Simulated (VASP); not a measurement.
Here is the system:

```
CELL_PARAMETERS angstrom
      1.76257    -3.05287     0.00000
      1.76257     3.05287     0.00000
      0.00000     0.00000     5.64745
ATOMIC_POSITIONS crystal
  Tl 0.33333 0.66667 0.25000
  Tl 0.66667 0.33333 0.75000
```

Method: PBE GGA with D3 dispersion (Becke-Johnson damping), VASP's PBE PAW potentials (set 64) (plane waves; VASP). Settings: 520 eV cut-off, 12×12×7 Γ-centred mesh, first-order Methfessel-Paxton smearing of 0.10 eV, potentials Tl_d.

The ions and cell shape at fixed volume are relaxed. Give the cell that the relaxation ends in.

```
CELL_PARAMETERS angstrom
      1.79043    -3.10111     0.00000
      1.79043     3.10111     0.00000
      0.00000     0.00000     5.47309
ATOMIC_POSITIONS crystal
  Tl 0.33333 0.66667 0.25000
  Tl 0.66667 0.33333 0.75000
```
Space group P6_3/mmc (194), at a tolerance of 0.03 Å.

How much energy does the relaxation gain?

The energy (σ→0) changes by -5.2 meV/atom, in 3 ionic steps.

The compound is Tl in the hcp structure. This cell is one point of a volume scan, at 1.03 of the reference volume. Symmetry was kept, so distortions that lower it aren't found.
